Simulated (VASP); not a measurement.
# Mg3Be (Pm-3m) in VASP: notebook

Mg3Be is run at these levels: PBEsol; tasks: single point.

Program: VASP 6.6.1. These are calculated values, not measurements. Logs are shortened: lines on timing, memory, paths and dates and some standing lists are left out, and cuts for length are marked.

**1. The cell of the first run**

The structure is cubic, space group Pm-3m (No. 221). The conventional cell has a = 4.168 Å, b = 4.168 Å, c = 4.168 Å, α = 90.00°, β = 90.00°, γ = 90.00°. Be (site symmetry m-3m) has 12 Mg at 2.95 Å within 3.9 Å. Within 3.9 Å of Mg (site symmetry 4/mmm) lie 4 Be at 2.95 Å and 8 Mg at 2.95 Å.

**2. Single point, PBEsol**

INCAR

```
SYSTEM = Mg3Be
PREC = Accurate ; ENCUT = 520
EDIFF = 1E-6 ; ISMEAR = 1
SIGMA = 0.05 ; LREAL = .FALSE.
LASPH = .TRUE. ; NELM = 80
ALGO = Normal ; ISIF = 2
LWAVE = .FALSE. ; LCHARG = .TRUE.
GGA = PS ; LELF = .TRUE.
LVHAR = .TRUE. ; NBANDS = 12
```

KPOINTS

```
Automatic mesh
0
G
  6 6 6
  0 0 0
```

POSCAR

```
Mg3Be
1.0
    4.1676129850      0.0000000000      0.0000000000
    0.0000000000      4.1676129850      0.0000000000
    0.0000000000      0.0000000000      4.1676129850
Be Mg
1 3
Direct
    0.0000000000      0.0000000000      0.0000000000
    0.0000000000      0.5000000000      0.5000000000
    0.5000000000      0.0000000000      0.5000000000
    0.5000000000      0.5000000000      0.0000000000
```

Potentials or basis: VASP PAW PBE potentials, release 64 (Be, Mg).

The run is started by

```console
$ cat potpaw_PBE.64/Be/POTCAR potpaw_PBE.64/Mg/POTCAR > POTCAR
$ mpirun -np 1 vasp_std > vasp.out
```

OUTCAR:

```text
SYSTEM = Mg3Be
   PREC = Accurate
   ENCUT = 520
   EDIFF = 1E-6
   ISMEAR = 1
   LREAL = .FALSE.
   LASPH = .TRUE.
   NELM = 80
   ISIF = 2
   GGA = PS

 ion  position               nearest neighbor table
   1  0.000  0.000  0.000-   2 2.95   3 2.95   4 2.95   2 2.95   3 2.95   2 2.95   4 2.95   2 2.95
                             3 2.95   4 2.95   3 2.95   4 2.95
   2  0.000  0.500  0.500-   1 2.95   3 2.95   4 2.95   1 2.95   4 2.95   1 2.95   3 2.95   1 2.95
                             3 2.95   4 2.95   4 2.95   3 2.95
   3  0.500  0.000  0.500-   1 2.95   2 2.95   4 2.95   1 2.95   4 2.95   2 2.95   4 2.95   4 2.95
                             1 2.95   2 2.95   1 2.95   2 2.95
   4  0.500  0.500  0.000-   1 2.95   2 2.95   3 2.95   2 2.95   3 2.95   1 2.95   3 2.95   3 2.95
                             1 2.95   2 2.95   2 2.95   1 2.95

  LATTYP: Found a simple cubic cell.
 ALAT       =     4.1676129850

  Lattice vectors:

 A1 = (   4.1676129850,   0.0000000000,   0.0000000000)
 A2 = (   0.0000000000,   4.1676129850,   0.0000000000)
 A3 = (   0.0000000000,   0.0000000000,   4.1676129850)

Analysis of symmetry for initial positions (statically):
=====================================================================
 Subroutine PRICEL returns:
 Original cell was already a primitive cell.

 Routine SETGRP: Setting up the symmetry group for a
 simple cubic supercell.

 Subroutine GETGRP returns: Found 48 space group operations
 (whereof 48 operations were pure point group operations)
 out of a pool of 48 trial point group operations.

The static configuration has the point symmetry O_h .

Analysis of symmetry for dynamics (positions and initial velocities):
=====================================================================
 Subroutine PRICEL returns:
 Original cell was already a primitive cell.

 Routine SETGRP: Setting up the symmetry group for a
 simple cubic supercell.

 Subroutine GETGRP returns: Found 48 space group operations
 (whereof 48 operations were pure point group operations)
 out of a pool of 48 trial point group operations.

The dynamic configuration has the point symmetry O_h .

 Subroutine INISYM returns: Found 48 space group operations
 (whereof 48 operations are pure point group operations),
 and found     1 'primitive' translations

----------------------------------------------------------------------------------------

                                     Primitive cell

  volume of cell :      72.3873

  direct lattice vectors                    reciprocal lattice vectors
     4.167612985  0.000000000  0.000000000     0.239945504  0.000000000  0.000000000
     0.000000000  4.167612985  0.000000000     0.000000000  0.239945504  0.000000000
     0.000000000  0.000000000  4.167612985     0.000000000  0.000000000  0.239945504

  length of vectors
     4.167612985  4.167612985  4.167612985     0.239945504  0.239945504  0.239945504

  position of ions in fractional coordinates (direct lattice)
     0.000000000  0.000000000  0.000000000
     0.000000000  0.500000000  0.500000000
     0.500000000  0.000000000  0.500000000
     0.500000000  0.500000000  0.000000000

  ion indices of the primitive-cell ions
   primitive index   ion index
                 1           1
                 2           2
                 3           3
                 4           4

----------------------------------------------------------------------------------------

 KPOINTS: Automatic mesh

Automatic generation of k-mesh.
 Grid dimensions read from file:
 generate k-points for:    6    6    6

 Generating k-lattice:

  Cartesian coordinates                     Fractional coordinates (reciprocal lattice)
     0.039990917  0.000000000  0.000000000     0.166666667  0.000000000  0.000000000
     0.000000000  0.039990917  0.000000000     0.000000000  0.166666667  0.000000000
     0.000000000  0.000000000  0.039990917     0.000000000  0.000000000  0.166666667

  Length of vectors
     0.039990917  0.039990917  0.039990917

  Shift w.r.t. Gamma in fractional coordinates (k-lattice)
     0.000000000  0.000000000  0.000000000

 Subroutine IBZKPT returns following result:
 ===========================================

 Found     20 irreducible k-points:

 Following reciprocal coordinates:
            Coordinates               Weight
  0.000000  0.000000  0.000000      1.000000
  0.166667  0.000000  0.000000      6.000000
  0.333333  0.000000  0.000000      6.000000
  0.500000  0.000000  0.000000      3.000000
  0.166667  0.166667  0.000000     12.000000
  0.333333  0.166667  0.000000     24.000000
[... 12 lines left out ...]
  0.500000  0.500000  0.333333      6.000000
  0.500000  0.500000  0.500000      1.000000
   k-points           NKPTS =     20   k-points in BZ     NKDIM =     20   number of bands    NBANDS=     12
   number of dos      NEDOS =    301   number of ions     NIONS =      4
   total plane-waves  NPLWV =  32768
   dimension x,y,z NGX =    32 NGY =   32 NGZ =   32
   dimension x,y,z NGXF=    64 NGYF=   64 NGZF=   64
   ions per type =               1   3
   NGX,Y,Z   is equivalent  to a cutoff of  12.76, 12.76, 12.76 a.u.
   NGXF,Y,Z  is equivalent  to a cutoff of  25.53, 25.53, 25.53 a.u.
 SYSTEM =  Mg3Be
   PREC   = accura    normal or accurate (medium, high low for compatibility)
   ISTART =      0    job   : 0-new  1-cont  2-samecut
   ICHARG =      2    charge: 1-file 2-atom 10-const
   ISPIN  =      1    spin polarized calculation?
   LNONCOLLINEAR =      F non collinear calculations
   LSORBIT =      F    spin-orbit coupling
   LASPH  =      T    aspherical Exc in radial PAW
   ENCUT  =  520.0 eV  38.22 Ry    6.18 a.u.   7.75  7.75  7.75*2*pi/ulx,y,z
   NELM   =     80;   NELMIN=  2; NELMDL= -5     # of ELM steps
   EDIFF  = 0.1E-05   stopping-criterion for ELM
   LREAL  =      F    real-space projection
   EDIFFG = 0.1E-04   stopping-criterion for IOM
   NSW    =      0    number of steps for IOM
   IBRION =     -1    ionic relax: 0-MD 1-quasi-New 2-CG
   NFREE  =      0    steps in history (QN), initial steepest desc. (CG)
   ISIF   =      2    stress and relaxation
   ISYM   =      2    0-nonsym 1-usesym 2-fastsym
   POTIM  = 0.5000    time-step for ionic-motion
   TEBEG  =    0.0;   TEEND  =   0.0 temperature during run
   PSTRESS=    0.0 pullay stress
   NELECT =       8.0000    total number of electrons
   NUPDOWN=      -1.0000    fix difference up-down
   EMIN   =  10.00;   EMAX   =-10.00  energy-range for DOS
   EFERMI =   0.00;   METHOD = LEGACY
   ISMEAR =     1;   SIGMA  =   0.05  broadening in eV -4-tet -1-fermi 0-gaus
   EFERMI_NEDOS =   21; number of points for ismear=-14 and -15
   IALGO  =     38    algorithm
   IMIX   =      4    mixing-type and parameters
     AMIX     =   0.40;   BMIX     =  1.00
     AMIX_MAG =   1.60;   BMIX_MAG =  1.00
  volume/ion in A,a.u.               =      18.10       122.12
  Fermi-wavevector in a.u.,A,eV,Ry     =   0.785629  1.484623  8.397689  0.617213
  Thomas-Fermi vector in A             =   1.890004
   LORBIT       =      0    0 simple, 1 ext, 2 COOP (PROOUT), +10 PAW based schemes
   GGA     = PS    functional components
   LHFCALC =     F    Hartree Fock is set to
   AEXX    =    0.0000 exact exchange contribution
   IVDW    =     0    specifies the selected vdW correction
   LEPSILON=     F    determine dielectric tensor
   LRPA    =     F    only Hartree local field effects (RPA)
 non-spin polarized calculation
 Methfessel and Paxton  Order N= 1 SIGMA  =   0.05
  energy-cutoff  :      520.00
  volume of cell :       72.39
 maximum number of plane-waves:      1980
 NGX is ok and might be reduce to    32
   NGX = 15   NGY = 15   NGZ = 15

 number of electron       8.0000000 magnetization

 Free energy of the ion-electron system (eV)
  ---------------------------------------------------
  ext. energy  EPLUGINS =         0.00000000
  ---------------------------------------------------
  free energy    TOTEN  =        -8.00920594 eV

  energy without entropy =       -8.00746960  energy(sigma->0) =       -8.00862716

 E-fermi :   3.2792     XC(G=0):  -9.0305

 val. band max:        3.2063629979   @ k =   0.5000   0.1667   0.0000
 cond. band min:       3.2870257828   @ k =   0.1667   0.1667   0.0000
 fundamental gap:      0.0806627849
 Fermi energy:         3.2792293959

 k-point     1 :       0.0000    0.0000    0.0000
  band No.  band energies     occupation
      1      -4.3911      2.00000
      2       2.8834      2.00000
      3       2.8834      2.00000
      4       2.8834      2.00000
      5       3.6548     -0.00000
      6       5.0611      0.00000
      7       5.0611      0.00000
      8       9.7202      0.00000
      9       9.7202      0.00000
     10       9.7202      0.00000
     11      10.7174      0.00000
     12      10.7174      0.00000

 k-point     2 :       0.1667    0.0000    0.0000
  band No.  band energies     occupation
      1      -4.1595      2.00000
      2       1.1635      2.00000
      3       3.0856      2.00000
      4       3.0856      2.00000
      5       4.1428     -0.00000
      6       5.2673      0.00000
      7       6.8373      0.00000
      8       8.2249      0.00000
      9       8.2249      0.00000
     10       8.9924      0.00000
     11      10.9472      0.00000
     12      11.0708      0.00000

 k-point     3 :       0.3333    0.0000    0.0000
  band No.  band energies     occupation
      1      -3.4685      2.00000
      2      -0.7681      2.00000
      3       3.6701     -0.00000
      4       3.6701     -0.00000
      5       4.6123      0.00000
      6       5.8136      0.00000
      7       6.4518      0.00000
      8       6.4518      0.00000
      9       7.7522      0.00000
     10       9.5439      0.00000
     11       9.9121      0.00000
     12      11.5452      0.00000
[... 226 lines left out ...]
 k-point    19 :       0.5000    0.5000    0.3333
  band No.  band energies     occupation
      1       0.2975      2.00000
      2       0.5598      2.00000
      3       0.5598      2.00000
      4       0.6591      2.00000
      5       2.6274      2.00000
      6       3.6318     -0.00000
      7       3.6347     -0.00000
      8       3.6347     -0.00000
      9      12.1968      0.00000
     10      12.9298      0.00000
     11      12.9298      0.00000
     12      14.1241      0.00000

 k-point    20 :       0.5000    0.5000    0.5000
  band No.  band energies     occupation
      1       1.2103      2.00000
      2       1.2103      2.00000
      3       1.2103      2.00000
      4       1.3219      2.00000
      5       1.3459      2.00000
      6       2.5454      2.00000
      7       2.5454      2.00000
      8       2.5454      2.00000
      9      13.5253      0.00000
     10      13.5253      0.00000
     11      13.5253      0.00000
     12      16.4099      0.00000

------------------------ aborting loop because EDIFF is reached ----------------------------------------

  FORCE on cell =-STRESS in cart. coord.  units (eV):
  Direction    XX          YY          ZZ          XY          YZ          ZX
  --------------------------------------------------------------------------------------
  -------------------------------------------------------------------------------------
  Total        0.4381426      0.4381426      0.4381426      0.0000000      0.0000000     -0.0000000
  in kB        9.6975911      9.6975911      9.6975911      0.0000000      0.0000000     -0.0000000
  external PRESSURE =       9.6975911 kB  Pullay stress =       0.0000000 kB

 VOLUME and BASIS-vectors are now :
 -----------------------------------------------------------------------------
  energy-cutoff  :      520.00
  volume of cell :       72.39
      direct lattice vectors                 reciprocal lattice vectors
     4.167612985  0.000000000  0.000000000     0.239945504  0.000000000  0.000000000
     0.000000000  4.167612985  0.000000000     0.000000000  0.239945504  0.000000000
     0.000000000  0.000000000  4.167612985     0.000000000  0.000000000  0.239945504

 POSITION                                       TOTAL-FORCE (eV/Angst)
 -----------------------------------------------------------------------------------
      0.00000      0.00000      0.00000         0.000000      0.000000      0.000000
      0.00000      2.08381      2.08381         0.000000      0.000000      0.000000
      2.08381      0.00000      2.08381         0.000000      0.000000      0.000000
      2.08381      2.08381      0.00000         0.000000      0.000000      0.000000
 -----------------------------------------------------------------------------------
    total drift:                               -0.000000      0.000000      0.000000

  FREE ENERGIE OF THE ION-ELECTRON SYSTEM (eV)
  ---------------------------------------------------
  free  energy   TOTEN  =        -8.0092059400 eV

  energy  without entropy=       -8.0074695978  energy(sigma->0) =       -8.00862716
```

Wall time 14 s (1 thread of AMD EPYC 9R45 (Zen 5), shared host); peak memory 0.14 GiB.

What came out:

* Free energy: -8.0092 eV
* Pressure: 1.0 GPa
* Band gap on the k mesh: zero (band 4 reaches 4.29 eV, above the bottom of band 5 at 1.35 eV)

Levels at points of the mesh, in eV from the Fermi level:
| k point | band 1 | band 2 | band 3 | band 4 | band 5 | band 6 | band 7 | band 8 | band 9 |
| --- | --- | --- | --- | --- | --- | --- | --- | --- | --- |
| (0.00, 0.00, 0.00) | -7.67 | -0.40 | -0.40 | -0.40 | 0.38 | 1.78 | 1.78 | 6.44 | 6.44 |
| (0.50, 0.00, 0.00) | -5.61 | -5.60 | 1.01 | 1.01 | 1.66 | 2.15 | 2.15 | 2.96 | 3.86 |
| (0.50, 0.50, 0.00) | -3.77 | -3.58 | -3.58 | -3.48 | 2.11 | 3.78 | 4.31 | 4.31 | 5.09 |
| (0.50, 0.50, 0.50) | -2.07 | -2.07 | -2.07 | -1.96 | -1.93 | -0.73 | -0.73 | -0.73 | 10.25 |

Caveat: the PAW data sets were made with another functional, which shifts forces and pressure a little.

**3. Single point, PBEsol**

This run uses another cell than the first one, of 18.47 Å³/atom, 1.020 times its volume.

INCAR

```
  PREC = Accurate
  ENCUT = 520
  EDIFF = 1E-7
  ISMEAR = 1
  SIGMA = 0.05
  LREAL = False
  LASPH = True
  NELM = 60
  ALGO = Normal
  ISIF = 2
  LWAVE = False
  LCHARG = False
  GGA = PS
  NBANDS = 12
```

KPOINTS

```
regular mesh
0
Gamma
  7 7 7
```

POSCAR

```
Mg3Be
1.0
    4.1957733865      0.0000000000      0.0000000000
    0.0000000000      4.1957733865      0.0000000000
    0.0000000000      0.0000000000      4.1957733865
Be Mg
1 3
Direct
    0.0000000000      0.0000000000      0.0000000000
    0.0000000000      0.5000000000      0.5000000000
    0.5000000000      0.0000000000      0.5000000000
    0.5000000000      0.5000000000      0.0000000000
```

Potentials or basis: VASP PAW PBE potentials, release 64 (Be, Mg).

The run is started by

```console
$ cat potpaw_PBE.64/Be/POTCAR potpaw_PBE.64/Mg/POTCAR > POTCAR
$ mpirun -np 1 vasp_std > vasp.out
```

Run time: 13 s. Hardware: 1 thread of AMD EPYC 9R45 (Zen 5), shared host; peak memory 0.14 GiB.

The run converged. Its results:

| Item | Value |
| --- | --- |
| Free energy | -8.0579 eV |
| Pressure | 0.0 GPa |
| Band gap on the k mesh | zero (band 4 reaches 4.00 eV, above the bottom of band 5 at 1.93 eV) |

Levels at points of the mesh, in eV from the Fermi level:
| k point | band 1 | band 2 | band 3 | band 4 | band 5 | band 6 | band 7 | band 8 | band 9 |
| --- | --- | --- | --- | --- | --- | --- | --- | --- | --- |
| (0.00, 0.00, 0.00) | -7.80 | -0.60 | -0.60 | -0.60 | 0.14 | 1.54 | 1.54 | 6.13 | 6.13 |

Caveat: the PAW data sets were made with another functional, which shifts forces and pressure a little.
